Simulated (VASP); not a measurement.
# LaN (F-43m) in VASP: a series of runs, part 2 of 2

VASP 6.6.1. Earlier steps stand in the parts before.

### Step 4. Single point, RPBE

The input, INCAR:

```
SYSTEM = LaN
PREC     = Accurate       ! precision mode
ENCUT    = 600            ! plane-wave cutoff, eV
EDIFF    = 1E-6           ! SCF threshold, eV
ISMEAR   = 0              ! smearing method
SIGMA    = 0.05           ! smearing width, eV
LREAL    = .False.        ! projectors in reciprocal space
LASPH    = .True.         ! aspherical terms in the spheres
NELM     = 200            ! most SCF steps
ALGO     = Normal         ! electronic algorithm
ISIF     = 2              ! what is computed and relaxed
LWAVE    = .False.        ! write WAVECAR
LCHARG   = .False.        ! write CHGCAR
GGA      = RP             ! functional
NBANDS   = 15             ! bands
GGA_COMPAT= .False.      
LMAXMIX  = 6              ! l up to which the mixer works
```

The input, KPOINTS:

```
regular mesh
0
Gamma
  10 10 10
  0 0 0
```

The input, POSCAR:

```
LaN
1.0
    0.0000000000      2.8064599002      2.8064599002
    2.8064599002      0.0000000000      2.8064599002
    2.8064599002      2.8064599002      0.0000000000
La N
1 1
Direct
    0.0000000000      0.0000000000      0.0000000000
    0.2500000000      0.2500000000      0.2500000000
```

Potentials or basis: VASP PAW PBE potentials, release 64 (La, N).

Command:

```sh
$ cat potpaw_PBE.64/La/POTCAR potpaw_PBE.64/N/POTCAR > POTCAR
$ mpirun -np 1 vasp_std > vasp.out
```

OUTCAR:

```text
SYSTEM = LaN
   PREC = Accurate
   ENCUT = 600
   EDIFF = 1E-6
   ISMEAR = 0
   LREAL = .False.
   LASPH = .True.
   NELM = 200
   ISIF = 2
   GGA = RP

 ion  position               nearest neighbor table
   1  0.000  0.000  0.000-   2 2.43   2 2.43   2 2.43   2 2.43
   2  0.250  0.250  0.250-   1 2.43   1 2.43   1 2.43   1 2.43

  LATTYP: Found a face centered cubic cell.
 ALAT       =     5.6129198004

  Lattice vectors:

 A1 = (   0.0000000000,   2.8064599002,   2.8064599002)
 A2 = (   2.8064599002,   0.0000000000,   2.8064599002)
 A3 = (   2.8064599002,   2.8064599002,   0.0000000000)
[... 608 lines left out ...]
     11      10.1067      0.00000
     12      10.2315      0.00000
     13      10.2716      0.00000
     14      10.5549      0.00000
     15      10.5942      0.00000

 [... further k-points ...]
[... 5 lines left out ...]
  --------------------------------------------------------------------------------------
  -------------------------------------------------------------------------------------
  Total        0.4746090      0.4746090      0.4746090      0.0000000      0.0000000      0.0000000
  in kB       17.2004587     17.2004587     17.2004587      0.0000000      0.0000000      0.0000000
  external PRESSURE =      17.2004587 kB  Pullay stress =       0.0000000 kB

 VOLUME and BASIS-vectors are now :
 -----------------------------------------------------------------------------
  energy-cutoff  :      600.00
  volume of cell :       44.21
      direct lattice vectors                 reciprocal lattice vectors
     0.000000000  2.806459900  2.806459900    -0.178160393  0.178160393  0.178160393
     2.806459900  0.000000000  2.806459900     0.178160393 -0.178160393  0.178160393
     2.806459900  2.806459900  0.000000000     0.178160393  0.178160393 -0.178160393

 POSITION                                       TOTAL-FORCE (eV/Angst)
 -----------------------------------------------------------------------------------
      0.00000      0.00000      0.00000         0.000000      0.000000      0.000000
      1.40323      1.40323      1.40323        -0.000000     -0.000000     -0.000000
 -----------------------------------------------------------------------------------
    total drift:                               -0.000000     -0.000000     -0.000000

  FREE ENERGIE OF THE ION-ELECTRON SYSTEM (eV)
  ---------------------------------------------------
  free  energy   TOTEN  =       -15.0440457042 eV

  energy  without entropy=      -15.0440457042  energy(sigma->0) =      -15.04404570
```

OSZICAR:

```text
N       E                     dE             d eps       ncg     rms          rms(c)
DAV:   1     0.152293631338E+03    0.15229E+03   -0.66318E+03  1458   0.170E+03
DAV:   2     0.514744129016E+01   -0.14715E+03   -0.12914E+03  1786   0.226E+02
DAV:   3    -0.176759307030E+02   -0.22823E+02   -0.22159E+02  2072   0.124E+02
DAV:   4    -0.185139498799E+02   -0.83802E+00   -0.83101E+00  2331   0.212E+01
DAV:   5    -0.185793136440E+02   -0.65364E-01   -0.65354E-01  1953   0.553E+00    0.107E+01
DAV:   6    -0.152923815782E+02    0.32869E+01   -0.31558E+01  2444   0.322E+01    0.582E+00
DAV:   7    -0.150239018105E+02    0.26848E+00   -0.27409E+00  2597   0.145E+01    0.274E+00
DAV:   8    -0.150487726672E+02   -0.24871E-01   -0.36058E-01  2468   0.559E+00    0.895E-01
DAV:   9    -0.150410532734E+02    0.77194E-02   -0.70164E-02  2661   0.228E+00    0.419E-01
DAV:  10    -0.150433579432E+02   -0.23047E-02   -0.52921E-03  2454   0.789E-01    0.105E-01
DAV:  11    -0.150439065114E+02   -0.54857E-03   -0.10780E-03  1540   0.207E-01    0.630E-02
DAV:  12    -0.150440327768E+02   -0.12627E-03   -0.45308E-04  2001   0.138E-01    0.213E-02
DAV:  13    -0.150440436301E+02   -0.10853E-04   -0.75519E-05  2057   0.520E-02    0.112E-02
DAV:  14    -0.150440456164E+02   -0.19862E-05   -0.96824E-06  1650   0.255E-02    0.234E-03
DAV:  15    -0.150440457042E+02   -0.87803E-07   -0.68218E-07  1670   0.870E-03
   1 F= -.15044046E+02 E0= -.15044046E+02  d E =-.121496E-19
```

stdout:

```text
POSCAR found type information on POSCAR LaN
 POSCAR found :  2 types and       2 ions
 scaLAPACK will be used
 -----------------------------------------------------------------------------
|                                                                             |
|                                                                             |
|     You enforced a specific xc type in the INCAR file but a different       |
|     I HOPE YOU KNOW WHAT YOU ARE DOING!                                     |
|                                                                             |
 -----------------------------------------------------------------------------

 LDA part: xc-table for (Slater+PW92), standard interpolation
 POSCAR, INCAR and KPOINTS ok, starting setup
 FFT: planning ... GRIDC
 FFT: planning ... GRID_SOFT
 FFT: planning ... GRID
 WAVECAR not read
 entering main loop
```

It took 21 s on 1 thread of Intel Xeon 8481C, shared host; peak memory 0.21 GiB.

Results:

- Free energy: -15.0440 eV
- Pressure: 1.7 GPa
- Band gap on the k mesh: 1.34 eV (least direct gap 2.36 eV)

Caveat: the PAW data sets were made with another functional, which shifts forces and pressure a little; spin-orbit coupling is left out, which moves the levels of the heavy elements.

### Step 5. Single point, PBE (20.89 Å³/atom)

This run uses another cell than the first one, of 20.89 Å³/atom.

The input, INCAR:

```
  PREC = Accurate
  ENCUT = 600
  EDIFF = 1E-6
  ISMEAR = 0
  SIGMA = 0.05
  LREAL = False
  LASPH = True
  NELM = 200
  ALGO = Normal
  ISIF = 2
  LWAVE = False
  LCHARG = False
  GGA = PE
  NBANDS = 15
  GGA_COMPAT = False
  LMAXMIX = 6
```

The input, KPOINTS:

```
regular mesh
0
Gamma
  10 10 10
```

The input, POSCAR:

```
LaN
1.0
    0.0000000000      2.7540349291      2.7540349291
    2.7540349291      0.0000000000      2.7540349291
    2.7540349291      2.7540349291      0.0000000000
La N
1 1
Direct
    0.0000000000      0.0000000000      0.0000000000
    0.2500000000      0.2500000000      0.2500000000
```

Command:

```sh
$ cat potpaw_PBE.64/La/POTCAR potpaw_PBE.64/N/POTCAR > POTCAR
$ mpirun -np 1 vasp_std > vasp.out
```

Wall time 31 s (1 thread of Intel Xeon 8481C, shared host); peak memory 0.21 GiB.

The run converged. Its results:

```yaml
Free_energy: -15.7231 eV
Pressure: 5.2 GPa
Band_gap_on_the_k_mesh: 1.22 eV (least direct gap 2.34 eV)
```

Levels at points of the mesh, in eV from the valence-band top:
```tsv
k point	band 4	band 5	band 6	band 7	band 8	band 9	band 10	band 11	band 12	band 13
(0.00, 0.00, 0.00)	-14.10	-11.68	-2.14	-2.14	-2.14	1.22	3.98	3.98	3.98	4.65
(0.50, 0.00, 0.00)	-14.31	-10.41	-1.51	-1.51	-0.55	2.61	3.82	3.88	3.88	4.50
(0.50, 0.50, 0.00)	-14.63	-9.97	-2.72	0.00	0.00	2.34	3.40	4.12	4.33	4.33
```

Caveat: the cell stands under pressure; spin-orbit coupling is left out, which moves the levels of the heavy elements. A k mesh can miss the band edges.

### Step 6. Single point, PBE (22.99 Å³/atom)

This run uses another cell than the first one, of 22.99 Å³/atom.

The input, INCAR:

```
SYSTEM = LaN
  PREC = Accurate
  ENCUT = 600
  EDIFF = 1E-6
  ISMEAR = 0
  SIGMA = 0.05
  LREAL = .FALSE.
  LASPH = .TRUE.
  NELM = 200
  ALGO = Normal
  ISIF = 2
  LWAVE = .FALSE.
  LCHARG = .FALSE.
  GGA = PE
  NBANDS = 15
  GGA_COMPAT = .FALSE.
  LMAXMIX = 6
```

The input, KPOINTS:

```
Automatic mesh
0
G
  10 10 10
  0 0 0
```

The input, POSCAR:

```
LaN
1.0
    0.0000000000      2.8433912393      2.8433912393
    2.8433912393      0.0000000000      2.8433912393
    2.8433912393      2.8433912393      0.0000000000
La N
1 1
Direct
    0.0000000000      0.0000000000      0.0000000000
    0.2500000000      0.2500000000      0.2500000000
```

Potentials or basis: VASP PAW PBE potentials, release 64 (La, N).

Command:

```sh
$ cat potpaw_PBE.64/La/POTCAR potpaw_PBE.64/N/POTCAR > POTCAR
$ mpirun -np 1 vasp_std > vasp.out
```

It took 21 s on 1 thread of Intel Xeon 8481C, shared host; peak memory 0.21 GiB.

The run converged. Its results:

| Quantity | Value |
| --- | --- |
| Free energy | -15.7422 eV |
| Pressure | -3.3 GPa |
| Band gap on the k mesh | 1.16 eV (least direct gap 2.19 eV) |

Levels at points of the mesh, in eV from the valence-band top:
```csv
k point,band 5,band 6,band 7,band 8,band 9,band 10,band 11,band 12
"(0.00, 0.00, 0.00)",-11.50,-1.78,-1.78,-1.78,1.16,3.72,3.72,3.72
"(0.50, 0.00, 0.00)",-10.48,-1.25,-1.25,-0.65,2.55,3.60,3.65,3.65
"(0.50, 0.50, 0.00)",-10.14,-2.35,0.00,0.00,2.19,3.28,3.82,4.00
```

Caveat: the cell stands under tension; spin-orbit coupling is left out, which moves the levels of the heavy elements. A k mesh can miss the band edges.

### Step 7. Summary

| level | potentials or basis | cell | gap on the mesh (eV) | pressure (GPa) |
| --- | --- | --- | --- | --- |
| LDA | VASP PAW LDA potentials, release 64 (La, N) | a = 3.969 Å, angles 60.0°, 2 atoms | 1.02 | -5.1 |
| PBE | VASP PAW PBE potentials, release 64 (La, N) | a = 3.995 Å, angles 60.0°, 2 atoms | 1.18 | -1.8 |
| RPBE | VASP PAW PBE potentials, release 64 (La, N) | a = 3.969 Å, angles 60.0°, 2 atoms | 1.34 | 1.7 |
| PBE | VASP PAW PBE potentials, release 64 (La, N) | a = 3.895 Å, angles 60.0°, 2 atoms | 1.22 | 5.2 |
| PBE | VASP PAW PBE potentials, release 64 (La, N) | a = 4.021 Å, angles 60.0°, 2 atoms | 1.16 | -3.3 |

Alike in all rows: task single point; no spin polarisation; k mesh 10 × 10 × 10; cutoff (eV) 600; smearing gaussian 0.05 eV.

Caveats: spin-orbit coupling is left out, which moves the levels of the heavy elements; the cell stands under tension (at least some runs); the PAW data sets were made with another functional, which shifts forces and pressure a little (at least some runs); the cell stands under pressure (at least some runs).

Absolute energies hang on the potentials; compare differences alone.
